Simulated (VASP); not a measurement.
# Li2Pt: structure and properties in VASP, part 2 of 5

Aim: relax Li2Pt, then compute properties on the relaxed cell. The start is a cell from a database of measured crystal structures.

VASP 6.6.1; LDA; plane waves and PAW (Li_sv, Pt).

Still holding for the runs below: The k-mesh is coarse for a metal.

So far. Step 2 (Full relaxation (LDA)): It ends with forces that vanish by symmetry and a pressure of -0.02 GPa. The volume lies -7.0 % from that of the database's start, which holds the thermal and zero-point expansion of its experiment. LDA is known to overbind. Step 3 (Second relaxation): It ends with forces that vanish by symmetry and a pressure of 0.00 GPa. The volume moved by under 0.01 %: the run met its threshold at the first step.

### Step 4. Density, ELF and potential (LDA)

The relaxed cell gets a fresh self-consistent run, on a basis set for its own volume, to fix the density and to check the remaining stress.

File INCAR:

```
SYSTEM = Li2Pt
PREC = Accurate
ENCUT = 650
EDIFF = 1E-06
NELM = 100
ISMEAR = 1
SIGMA = 0.2
LREAL = .FALSE.
ALGO = Normal
GGA = CA
NBANDS = 14
LASPH = .TRUE.
LORBIT = 11
LWAVE = .FALSE.
LCHARG = .TRUE.
ISIF = 2
LELF = .TRUE.
LVHAR = .TRUE.
```

File POSCAR:

```
Li2Pt
1.0
    4.0457325160      0.0000000000      0.0000000000
   -2.0228662580      3.5037071357      0.0000000000
    0.0000000000      0.0000000000      2.6491472347
Li Pt
2 1
Direct
    0.3333333333      0.6666666667      0.5000000000
    0.6666666667      0.3333333333      0.5000000000
    0.0000000000      0.0000000000      0.0000000000
```

File KPOINTS:

```
Automatic mesh
0
Gamma
6 6 8
0 0 0
```

Potentials, in the order of the species: Li_sv and Pt (LDA family, release 64).

On the command line:

```sh
> mpirun -np 2 vasp_std
```

The log of the run:

```text
[banner, memory and clock lines left out]
running    2 mpi-ranks, on    1 nodes
 distrk:  each k-point on    2 cores,    1 groups
 distr:  one band on    1 cores,    2 groups

 POSCAR found type information on POSCAR LiPt
 POSCAR found :  2 types and       3 ions
 LDA part: xc-table for (Slater(with rela. corr.)+CA(PZ))
 , standard interpolation
 POSCAR, INCAR and KPOINTS ok, starting setup
 FFT: planning ... GRIDC
 FFT: planning ... GRID_SOFT
 FFT: planning ... GRID
 WAVECAR not read
 entering main loop
       N       E                     dE             d eps       ncg     rms          rms(c)
DAV:   1     0.810235581640E+02    0.81024E+02   -0.83371E+03   988   0.137E+03
DAV:   2    -0.617187175192E+01   -0.87195E+02   -0.79306E+02  1162   0.276E+02
[... 2 cycles as in an earlier step ...]
DAV:   5    -0.140110991323E+02   -0.29551E-02   -0.29551E-02  1396   0.994E-01    0.799E+00
[... 1 cycle as in an earlier step ...]
DAV:   7    -0.132434933778E+02    0.18782E+00   -0.32024E-01  1034   0.537E+00    0.103E+00
DAV:   8    -0.132224869713E+02    0.21006E-01   -0.29387E-02  1280   0.118E+00    0.454E-01
[... 1 cycle as in an earlier step ...]
DAV:  10    -0.132195775140E+02   -0.35131E-04   -0.19872E-04  1252   0.124E-01    0.220E-02
DAV:  11    -0.132195734376E+02    0.40764E-05   -0.21528E-05  1306   0.444E-02    0.293E-03
DAV:  12    -0.132195733396E+02    0.98048E-07   -0.45241E-07   756   0.701E-03
   1 F= -.13219573E+02 E0= -.13217792E+02  d E =-.534305E-02
```

Run time: 5.6 s. Hardware: 2 MPI ranks of Intel Xeon 6975P-C (Granite Rapids), shared host; peak memory 0.28 GiB.

From OUTCAR (step 4):

```text
The static configuration has the point symmetry D_6h.

 Found     35 irreducible k-points:

   NELECT =      16.0000    total number of electrons

 E-fermi :   5.5930

  Total        0.0045737      0.0045737     -0.0124335      0.0000000     -0.0000000      0.0000000
  in kB        0.1951390      0.1951390     -0.5304859      0.0000000     -0.0000000      0.0000000
  external PRESSURE =      -0.0467360 kB  Pullay stress =       0.0000000 kB

 POSITION                                       TOTAL-FORCE (eV/Angst)
 -----------------------------------------------------------------------------------
     -0.00000      2.33580      1.32457        -0.000000      0.000000      0.000000
      2.02287      1.16790      1.32457         0.000000     -0.000000     -0.000000
      0.00000      0.00000      0.00000         0.000000      0.000000      0.000000
 -----------------------------------------------------------------------------------
    total drift:                                0.000000      0.000000     -0.000000

  FREE ENERGIE OF THE ION-ELECTRON SYSTEM (eV)
  ---------------------------------------------------
  free  energy   TOTEN  =       -13.2195733396 eV

  energy  without entropy=      -13.2142302919  energy(sigma->0) =      -13.21779232

[... 16 parts as in an earlier step ...]
```

This step gave:

* electronic steps: 12

Valence electrons inside each PAW sphere by angular momentum. Sphere charges, by row:

```tsv
atom	s (e)	p (e)	d (e)	tot (e)
Li1	2.041	0.094	0	2.136
Li2	2.041	0.094	0	2.136
Pt3	0.802	0.391	8.186	9.378
```

Valence density in the ab plane at fractional z = 0.500, with atoms of Li within 0.2 Å of it. It is the smooth field of the valence electrons, not physical close to the nuclei.

Ten steps, logarithmic in the rise over the least value, from '_' (0.08 × 1e0 e/Å³) to '@' (9.06 × 1e0 e/Å³), each cell a mean:
```
----::..__________....::----
::::........::..__..::::----
::......==**++::__....::::::
..__..++@@@@##::__..........
____::##@@@@++..____......__
____::****++________....____
____..::::______..==++==____
______..________++%%%%**..__
..........____--%%@@%%++____
::::::::......==##%%++......
::::::::....__::--::......::
----::::....________....::--
----::::..__________..::::--
```
Columns run along a (4.0 Å), rows up along b (4.0 Å). Atoms in or near the plane, at fractional coordinates: Li at (0.33, 0.67), Li at (0.67, 0.33).

ELF in the ab plane at fractional z = 0.500, with atoms of Li within 0.2 Å of it. It is the smooth field of the valence electrons, not physical close to the nuclei.

Values in units of 1e-1, 13 rows by 14 columns, each cell a mean:
```
3.6 3.6 3.7 3.7 2.8 1.4 0.5 0.6 1.7 3.2 3.8 3.7 3.6 3.6
3.6 3.7 3.6 2.6 0.9 0.5 0.4 0.3 1.2 3.0 3.8 3.7 3.6 3.6
3.8 3.7 2.2 0.6 2.3 5.6 4.1 0.5 1.0 3.0 3.8 3.8 3.7 3.7
3.6 2.5 0.6 2.6 9.0 9.6 6.5 0.7 1.4 3.2 3.7 3.7 3.7 3.8
2.5 1.1 0.7 6.5 9.6 9.3 2.9 0.4 1.7 2.8 2.6 2.4 2.5 2.8
1.1 0.4 0.6 4.3 5.8 2.6 0.3 0.7 1.1 0.8 0.4 0.4 0.6 1.0
1.0 0.6 0.3 0.5 0.6 0.6 0.8 0.7 0.5 1.5 3.2 1.5 0.2 0.5
2.2 1.9 1.4 1.4 1.8 2.1 1.2 0.3 3.2 8.1 9.3 4.7 0.2 0.9
3.6 3.6 3.5 3.5 3.6 2.9 0.7 0.9 8.6 9.5 8.5 2.4 0.8 2.5
3.8 3.7 3.8 3.8 3.7 2.6 0.4 1.4 8.3 8.0 3.0 0.6 2.3 3.6
3.6 3.6 3.6 3.7 3.7 2.5 0.5 0.3 1.3 0.8 0.7 2.2 3.7 3.7
3.6 3.6 3.6 3.7 3.7 2.8 0.9 0.4 0.5 1.1 2.7 3.6 3.7 3.6
3.6 3.6 3.6 3.8 3.7 2.9 1.3 0.9 1.5 2.8 3.8 3.8 3.6 3.6
```
Columns run along a (4.0 Å), rows up along b (4.0 Å). Atoms in or near the plane, at fractional coordinates: Li at (0.33, 0.67), Li at (0.67, 0.33).

Electrostatic potential energy in the ab plane at fractional z = 0.500, with atoms of Li within 0.2 Å of it. With pseudopotentials it is smooth inside the atoms' cores, unlike the true potential.

Ten even steps from '_' (-57 eV) to '@' (2 eV), each cell a mean:
```
@@@@@@@@@@@@@@@@@@@@@@@@@@@@
@@@@@@@@@@%%%%%%@@@@@@@@@@@@
@@@@@@@@##==++%%@@@@@@@@@@@@
@@@@@@**..__==%%@@@@@@@@@@@@
@@@@%%==__..**%%@@@@@@@@@@@@
@@@@%%++==**%%@@@@@@@@@@@@@@
@@@@%%%%%%@@@@@@%%##**##%%@@
@@@@@@@@@@@@@@@@**::..++%%@@
@@@@@@@@@@@@@@%%::__::##@@@@
@@@@@@@@@@@@@@##--::**%%@@@@
@@@@@@@@@@@@@@%%##%%@@@@@@@@
@@@@@@@@@@@@@@@@@@@@@@@@@@@@
@@@@@@@@@@@@@@@@@@@@@@@@@@@@
```
Columns run along a (4.0 Å; values clipped at the 3rd and 97th percentile), rows up along b (4.0 Å). Atoms in or near the plane, at fractional coordinates: Li at (0.33, 0.67), Li at (0.67, 0.33).

In this run the pressure is 0.00 GPa, small enough to go on.

### Step 5. Band structure (LDA)

The mesh alone shows little of the dispersion and can miss band extrema, so KPOINTS_OPT adds a path through the symmetry points after the self-consistent cycle.

File INCAR:

```
SYSTEM = Li2Pt
PREC = Accurate
ENCUT = 650
EDIFF = 1E-06
NELM = 100
ISMEAR = 1
SIGMA = 0.2
LREAL = .FALSE.
ALGO = Normal
GGA = CA
NBANDS = 21
LASPH = .TRUE.
LORBIT = 11
LWAVE = .FALSE.
LCHARG = .FALSE.
KPAR = 2
```

POSCAR is that of step 4.

KPOINTS is that of step 4.

File KPOINTS_OPT:

```
Line mode
16
Line-mode
Reciprocal
  0.00000000   0.00000000   0.00000000 GAMMA
  0.50000000   0.00000000   0.00000000 M

  0.50000000   0.00000000   0.00000000 M
  0.33333333   0.33333333   0.00000000 K

  0.33333333   0.33333333   0.00000000 K
  0.00000000   0.00000000   0.00000000 GAMMA

  0.00000000   0.00000000   0.00000000 GAMMA
  0.00000000   0.00000000   0.50000000 A

  0.00000000   0.00000000   0.50000000 A
  0.50000000   0.00000000   0.50000000 L

  0.50000000   0.00000000   0.50000000 L
  0.33333333   0.33333333   0.50000000 H

  0.33333333   0.33333333   0.50000000 H
  0.00000000   0.00000000   0.50000000 A

  0.50000000   0.00000000   0.50000000 L
  0.50000000   0.00000000   0.00000000 M

  0.33333333   0.33333333   0.00000000 K
  0.33333333   0.33333333   0.50000000 H
```

On the command line:

```sh
> mpirun -np 2 vasp_std
```

The log of the run:

```text
[... set-up lines as in an earlier step ...]
 entering main loop
       N       E                     dE             d eps       ncg     rms          rms(c)
DAV:   1     0.950189916176E+02    0.95019E+02   -0.76287E+03  1470   0.927E+02
DAV:   2    -0.621002361806E+01   -0.10123E+03   -0.91214E+02  1684   0.221E+02
DAV:   3    -0.137906783520E+02   -0.75807E+01   -0.73019E+01  2624   0.446E+01
DAV:   4    -0.140082468667E+02   -0.21757E+00   -0.21721E+00  1782   0.750E+00
DAV:   5    -0.140110868178E+02   -0.28400E-02   -0.28398E-02  1874   0.737E-01    0.799E+00
DAV:   6    -0.134349178293E+02    0.57617E+00   -0.14863E+00  1642   0.100E+01    0.244E+00
DAV:   7    -0.132431191653E+02    0.19180E+00   -0.16640E-01  1639   0.340E+00    0.102E+00
DAV:   8    -0.132223216796E+02    0.20797E-01   -0.12506E-02  2192   0.717E-01    0.430E-01
DAV:   9    -0.132195545879E+02    0.27671E-02   -0.49359E-03  1952   0.522E-01    0.967E-02
DAV:  10    -0.132195736273E+02   -0.19039E-04   -0.86056E-05  1992   0.629E-02    0.117E-02
DAV:  11    -0.132195734488E+02    0.17848E-06   -0.73622E-06  1953   0.174E-02
   1 F= -.13219573E+02 E0= -.13217792E+02  d E =-.534323E-02
 Start KPOINTS_OPT (optional k-point list driver)
k-point batch [1-35\144]
       N       E                     dE             ncg
DAV:   1    -0.340105945027E+03   -0.12705E+05     1470
DAV:   2    -0.401265362991E+04   -0.36725E+04     1681
DAV:   3    -0.428801665742E+04   -0.27536E+03     2697
DAV:   4    -0.429408560802E+04   -0.60690E+01     1804
DAV:   5    -0.429418492595E+04   -0.99318E-01     2052
DAV:   6    -0.429418628931E+04   -0.13634E-02     1830
DAV:   7    -0.429418632193E+04   -0.32613E-04     1987
DAV:   8    -0.429418632266E+04   -0.73683E-06     1393
[...]
k-point batch [141-144\144]
       N       E                     dE             ncg
DAV:   1     0.197908712049E+05   -0.33645E+04      168
DAV:   2     0.194066484137E+05   -0.38422E+03      188
DAV:   3     0.193767306344E+05   -0.29918E+02      321
DAV:   4     0.193764358711E+05   -0.29476E+00      220
DAV:   5     0.193764337931E+05   -0.20780E-02      198
DAV:   6     0.193764337569E+05   -0.36240E-04      230
DAV:   7     0.193764337560E+05   -0.84807E-06      203
```

Elapsed: 24 s, on 2 MPI ranks; peak memory 0.38 GiB; 45 s of CPU time.

Parts of OUTCAR (step 5):

```text
   k-points           NKPTS =     35   k-points in BZ     NKDIM =     35   number of bands    NBANDS=     21

   NELECT =      16.0000    total number of electrons

 E-fermi :   5.5930

 k-point     1 :       0.0000    0.0000    0.0000
  band No.  band energies     occupation
    ...
      4       1.1824      2.00000
      5       2.1939      2.00000
      6       2.1939      2.00000
      7       5.0177      2.00037
      8       5.0177      2.00037
      9       9.9281      0.00000
     10       9.9281      0.00000
     11      12.6026      0.00000
     12      12.6026      0.00000
     13      15.3966      0.00000
    ...

  Total        0.0071787      0.0071787     -0.0122596      0.0000000     -0.0000000      0.0000000
  in kB        0.3062866      0.3062866     -0.5230634      0.0000000     -0.0000000      0.0000000
  external PRESSURE =       0.0298366 kB  Pullay stress =       0.0000000 kB

 POSITION                                       TOTAL-FORCE (eV/Angst)
 -----------------------------------------------------------------------------------
     -0.00000      2.33580      1.32457        -0.000000     -0.000000      0.000000
      2.02287      1.16790      1.32457         0.000000      0.000000     -0.000000
      0.00000      0.00000      0.00000        -0.000000      0.000000      0.000000
 -----------------------------------------------------------------------------------
    total drift:                                0.000000      0.000000     -0.000000

  FREE ENERGIE OF THE ION-ELECTRON SYSTEM (eV)
  ---------------------------------------------------
  free  energy   TOTEN  =       -13.2195734488 eV

  energy  without entropy=      -13.2142302237  energy(sigma->0) =      -13.21779237

[... 8 parts as in an earlier step ...]

[... 8 further parts left out ...]
```

Spin-orbit coupling is off here; with elements this heavy it splits and shifts levels by tenths of an eV or more.

Numbers from this step:

| Property | Result |
| --- | --- |
| electronic steps | 11 |
| bands | 21 |
| pressure | 0.002984 GPa |

Electronic bands along the path, in eV, zero at the Fermi level; # counts the bands kept:

```tsv
point	#3	#4	#5	#6	#7	#8	#9	#10
Γ	-3.40	-3.40	-0.58	-0.58	4.33	4.33	7.01	7.01
0.47 of the way	-3.35	-2.99	-0.66	-0.59	1.51	2.41	8.30	9.54
M	-2.23	-2.14	-1.77	-0.75	-0.61	0.71	8.60	13.08
0.53 of the way	-2.64	-2.42	-1.20	-0.74	-0.64	0.37	8.84	11.97
K	-3.00	-2.94	-0.70	-0.70	-0.40	-0.40	9.04	12.03
0.47 of the way	-3.36	-2.65	-0.69	-0.61	0.41	1.72	8.65	9.95
Γ	-3.40	-3.40	-0.58	-0.58	4.33	4.33	7.01	7.01
0.53 of the way	-2.78	-2.70	-2.68	-2.68	6.39	6.92	6.92	7.64
A	-3.76	-2.19	-2.19	0.65	3.08	6.67	6.67	7.68
0.47 of the way	-3.56	-2.33	-1.95	0.89	2.63	6.39	7.26	7.32
L	-3.01	-1.61	-1.07	0.48	1.10	4.61	7.67	8.20
0.47 of the way	-2.80	-1.88	-1.11	1.03	1.13	4.23	5.96	8.14
H	-2.31	-2.31	-1.18	1.16	2.48	2.48	5.36	8.25
0.47 of the way	-3.10	-2.45	-1.71	0.99	2.30	5.85	6.51	7.48
A	-3.76	-2.19	-2.19	0.65	3.08	6.67	6.67	7.68
jump to L	-3.01	-1.61	-1.07	0.48	1.10	4.61	7.67	8.20
0.47 of the way	-3.02	-2.68	-1.90	-1.65	0.11	3.72	8.14	8.92
M	-2.23	-2.14	-1.77	-0.75	-0.61	0.71	8.60	13.08
jump to K	-3.00	-2.94	-0.70	-0.70	-0.40	-0.40	9.04	12.03
0.47 of the way	-3.18	-2.36	-2.36	-2.24	1.37	1.37	9.26	10.19
H	-2.31	-2.31	-1.18	1.16	2.48	2.48	5.36	8.25
```

Of the projections kept (Li, Pt), the largest for each band there; the rest of the weight can lie on other orbitals:

```tsv
point	#3	#4	#5	#6	#7	#8	#9	#10
Γ	Pt 0.96	Pt 0.96	Pt 1.00	Pt 1.00	Pt 0.82	Pt 0.82	Pt 0.54	Pt 0.54
M	Pt 0.99	Pt 0.98	Pt 0.64	Pt 0.99	Pt 1.00	Pt 0.62	Pt 0.72	Li 0.95
K	Pt 0.94	Pt 0.95	Pt 1.00	Pt 1.00	Pt 0.81	Pt 0.81	Pt 0.52	Li 0.50
Γ	Pt 0.96	Pt 0.96	Pt 1.00	Pt 1.00	Pt 0.82	Pt 0.82	Pt 0.54	Pt 0.54
A	Pt 0.99	Pt 1.00	Pt 1.00	Pt 0.79	Pt 0.95	Li 1.00	Li 1.00	Li 1.00
L	Pt 0.96	Pt 1.00	Pt 1.00	Pt 0.59	Pt 0.79	Pt 0.94	Pt 1.00	Li 0.65
```

The electronic bands as a text plot (rows in eV, shown from -6.7 to 7.0 only):

```
    6.7 |                   ********         ******            *
    6.1 |                    *          *   **     *
    5.5 |                  *        *    ***       *            *
    5.0 |                     *      *      *     *
    4.4 |*               **           ***           *
    3.8 |               *      *
    3.3 | *            *        **       * *    **   *
    2.7 |  *          **          **      *   **                *
    2.1 |  *                        *       **        *       **
    1.6 |   *        **              *   * *           *     *
    1.0 |    **     *             **************        *   *   *
    0.4 |   *  **    *          **    **        *****     **
   -0.1 |    *   ***                                 **  *     *
   -0.7 |******************    *                   *   ***
   -1.3 |     * *          *          *******     ***  *  *   ***
   -1.8 |      *            * *   ********   ***  *******  * **
   -2.4 |    ***** ***       ********    *********  * ***  ******
   -3.0 | ****   ***  **   ****     *****    *    ** *   *****
   -3.6 |***    ** ******** *  *****          **** ** **     **
   -4.1 |*******     *******    ******************** *  *   *  **
   -4.7 |                     **                      *
   -5.3 |                    *                            **
   -5.8 |     *******       *                          ***
   -6.4 |*****       *******
         Γ    M   K      Γ       A     L  H     A|L     M|K     H
```

There is no gap at this level.

[end of part 2 of 5]

[Lines on the potential files, build, host, timing and source positions are cut from VASP's logs without a mark.]

[Logs are printed without paths, hosts, clocks, repeated set-up lines and the standing remarks that a program may print on its own settings, such as how far it seeks lower states.]

[Hosts, paths, dates, database ids (printed as entryN), source tags and the programs' standing remarks are cut or masked in the printed files.]

[A measured line is paired with the nearest computed mode of its activity, which favours agreement.]

[In band tables of VASP the shares of atoms and orbitals are scaled to a sum of 1 inside the atoms' spheres.]
